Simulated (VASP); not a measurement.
These are modified Becke-Johnson potential (mBJ), VASP's PBE PAW potentials (set 64) (plane waves; VASP 6.6.1) values and carry that method's errors.

VASP input:

**INCAR**
```
SYSTEM = AlGaAs2
PREC = Accurate
ENCUT = 400
EDIFF = 1E-6
NELM = 200
ALGO = Normal
LREAL = .FALSE.
LASPH = .TRUE.
ISMEAR = 0
SIGMA = 0.05
METAGGA = MBJ
LMIXTAU = .TRUE.
LMAXMIX = 4
LWAVE = .FALSE.
LCHARG = .FALSE.
ISIF = 0
```

**POSCAR**
```
AlGaAs2
1
    2.0298023732     1.1719065976     6.6206726654
   -2.0298023732     1.1719065976     6.6206726654
    0.0000000000    -2.3438142186     6.6206726674
Al Ga As
1 1 2
Direct
  0.9997230397   0.9997230397   0.9997230397
  0.5001010561   0.5001010561   0.5001010561
  0.1247208237   0.1247208237   0.1247208237
  0.6254720807   0.6254720807   0.6254720807
```

**KPOINTS_OPT**
```
k-points along high-symmetry lines
9
Line-mode
Reciprocal
  0.000000   0.000000   0.000000 ! GAMMA
  0.500000   0.500000   0.500000 ! T

  0.500000   0.500000   0.500000 ! T
  0.812471   0.187529   0.500000 ! H_2

  0.500000  -0.187529   0.187529 ! H_0
  0.500000   0.000000   0.000000 ! L

  0.500000   0.000000   0.000000 ! L
  0.000000   0.000000   0.000000 ! GAMMA

  0.000000   0.000000   0.000000 ! GAMMA
  0.343765  -0.343765   0.000000 ! S_0

  0.656235   0.000000   0.343765 ! S_2
  0.500000   0.000000   0.500000 ! F

  0.500000   0.000000   0.500000 ! F
  0.000000   0.000000   0.000000 ! GAMMA
```

### KPOINTS
```
Automatic mesh
0
Gamma
6 6 6
0 0 0
```

POTCAR, in this order: Al Ga_d As (PBE.64 set). Program: vasp_std. Read from the step before: WAVECAR.

Task: What will the output report for the number of irreducible k-points (NKPTS), largest plane-wave count, number of space-group operations, FFT grid (NGX, NGY, NGZ)?

Result: 
| Quantity | Result |
|---|---|
| number of irreducible k-points (NKPTS) | 32 |
| largest plane-wave count | 1740 |
| number of space-group operations | 6 |
| FFT grid (NGX, NGY, NGZ) | 48 × 48 × 48 |

The structure comes from a computed database's AlGaAs2 entry (R3m); how it stands against other phases isn't given here. It was relaxed first. The cell's shape comes from a PBE relaxation.
